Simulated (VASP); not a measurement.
A 63-atom supercell of CdTe (zinc blende) holds Cl on the Te site with a neighbouring Cd vacancy in charge state +0. It is relaxed twice, with the total moment held at 1 and at 3 μB. Calculation: PBE GGA, VASP's PBE PAW potentials (set 64) (plane waves; VASP). Numerical set-up: PREC = Normal, LREAL = Auto, ISYM = 0, EDIFF = 1E-5, 400 eV cut-off, 1×1×1 Γ-centred mesh, Gaussian smearing of 0.050 eV, potentials Cd Te Cl.

The supercell is sampled at Γ alone, which is coarse: total energies, pressure and levels can be off, energies of defects by several tenths of an eV.

Task: Which spin state lies lower, and by how much?

Result: The state with 1 μB lies lower, by 0.58 eV.

The cell is a supercell with a defect, built from CdTe (zinc blende).
